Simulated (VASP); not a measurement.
These are PBE GGA, VASP's PBE PAW potentials (set 64) (plane waves; VASP 6.6.1) values and carry that method's errors.

The input files of a VASP run:

INCAR:
```
# general
SYSTEM  = InSe
PREC    = Accurate
ENCUT   = 300
LREAL   = F
LASPH   = T   # aspherical one-centre terms

# electronic loop
EDIFF   = 1E-6   # SCF stop (eV)
NELM    = 100   # most electronic steps
ALGO    = Normal
LMAXMIX = 4   # l cut-off of mixed one-centre charges

# smearing
ISMEAR  = -1   # Fermi-Dirac
SIGMA   = 0.05   # width (eV)

# functional
GGA     = PE   # PBE

# ions
ISIF    = 2

# output
LWAVE   = F
LCHARG  = F
```

### KPOINTS
```
Automatic
0
gamma
 3 3 1
```

**POSCAR**
```
InSe
1
    4.0134380000     0.0000000000     0.0000000000
   -2.0067190000     3.4757390000     0.0000000000
    0.0000000000     0.0000000000    17.3064410000
In Se
4 4
Direct
  0.3333330000   0.6666670000   0.3303000000
  0.6666670000   0.3333330000   0.6697000000
  0.6666670000   0.3333330000   0.8303000000
  0.3333330000   0.6666670000   0.1697000000
  0.3333330000   0.6666670000   0.5973200000
  0.6666670000   0.3333330000   0.4026800000
  0.6666670000   0.3333330000   0.0973200000
  0.3333330000   0.6666670000   0.9026800000
```

POTCAR, in this order: In_d Se (PBE.64 set). Program: vasp_std.

The resulting files:

**OSZICAR**
```
       N       E                     dE             d eps       ncg     rms          rms(c)
DAV:   1     0.647329421745E+03    0.64733E+03   -0.25547E+04   286   0.128E+03
DAV:   2     0.599876550386E+02   -0.58734E+03   -0.57302E+03   278   0.371E+02
DAV:   3    -0.240764685466E+02   -0.84064E+02   -0.82735E+02   340   0.165E+02
DAV:   4    -0.284844927046E+02   -0.44080E+01   -0.43921E+01   308   0.380E+01
DAV:   5    -0.286741148656E+02   -0.18962E+00   -0.18955E+00   383   0.718E+00    0.994E+00
DAV:   6    -0.276687808683E+02    0.10053E+01   -0.21389E+00   362   0.170E+01    0.606E+00
DAV:   7    -0.276492973558E+02    0.19484E-01   -0.12705E+00   391   0.585E+00    0.148E+00
DAV:   8    -0.276382749375E+02    0.11022E-01   -0.13173E-01   383   0.337E+00    0.103E+00
DAV:   9    -0.276419992380E+02   -0.37243E-02   -0.20254E-02   316   0.561E-01    0.381E-01
DAV:  10    -0.276427964021E+02   -0.79716E-03   -0.15421E-03   386   0.352E-01    0.197E-01
DAV:  11    -0.276433307792E+02   -0.53438E-03   -0.10001E-03   330   0.176E-01    0.585E-02
DAV:  12    -0.276433225183E+02    0.82609E-05   -0.66547E-05   388   0.406E-02    0.355E-02
DAV:  13    -0.276433439499E+02   -0.21432E-04   -0.49336E-05   346   0.355E-02    0.101E-02
DAV:  14    -0.276433432157E+02    0.73419E-06   -0.49001E-06   252   0.200E-02
   1 F= -.27643343E+02 E0= -.27643073E+02  d E =-.540579E-03
```

**OUTCAR**
```
------------------------ aborting loop because EDIFF is reached ----------------------------------------
  FORCE on cell =-STRESS in cart. coord.  units (eV):
  Direction    XX          YY          ZZ          XY          YZ          ZX
  --------------------------------------------------------------------------------------
  Total        5.9403894      5.9403885      3.2628496      0.0000000      0.0000000     -0.0000000
  in kB       39.4233948     39.4233888     21.6539014      0.0000000      0.0000000     -0.0000000
  external PRESSURE =      33.5002283 kB  Pullay stress =       0.0000000 kB
  volume of cell :      241.42
      direct lattice vectors                 reciprocal lattice vectors
     4.013438000  0.000000000  0.000000000     0.249162937  0.143854300  0.000000000
    -2.006719000  3.475739000  0.000000000     0.000000000  0.287708600  0.000000000
     0.000000000  0.000000000 17.306441000     0.000000000  0.000000000  0.057781955
 POSITION                                       TOTAL-FORCE (eV/Angst)
 -----------------------------------------------------------------------------------
     -0.00000      2.31716      5.71632         0.000000      0.000000     -0.216812
      2.00672      1.15858     11.59012        -0.000000     -0.000000      0.216812
      2.00672      1.15858     14.36954         0.000000     -0.000000     -0.216812
     -0.00000      2.31716      2.93690         0.000000      0.000000      0.216812
     -0.00000      2.31716     10.33748        -0.000000      0.000000     -0.376669
      2.00672      1.15858      6.96896         0.000000     -0.000000      0.376669
      2.00672      1.15858      1.68426         0.000000      0.000000     -0.376669
     -0.00000      2.31716     15.62218        -0.000000      0.000000      0.376669
 -----------------------------------------------------------------------------------
    total drift:                               -0.000753      0.000179      0.000009
  FREE ENERGIE OF THE ION-ELECTRON SYSTEM (eV)
  ---------------------------------------------------
  free  energy   TOTEN  =       -27.6433432157 eV

  energy  without entropy=      -27.6428026371  energy(sigma->0) =      -27.64307293
```
(Selected blocks of OUTCAR.)

At this cut-off the stress carries a Pulay error, which pulls relaxed volumes low.

The structure comes from a computed database's entry for layered InSe (P6₃/mmc), with the cell rescaled, so the pressure and forces are not those of the entry's own cell. The cell was not relaxed at this level. The k-mesh is coarse (spacing up to 0.60 per Å, 2π included), so the numbers may not be converged in it. The run is one of a series of settings (KPOINTS 3×3×1 Γ-centred mesh against the base run), some of them coarse on purpose.
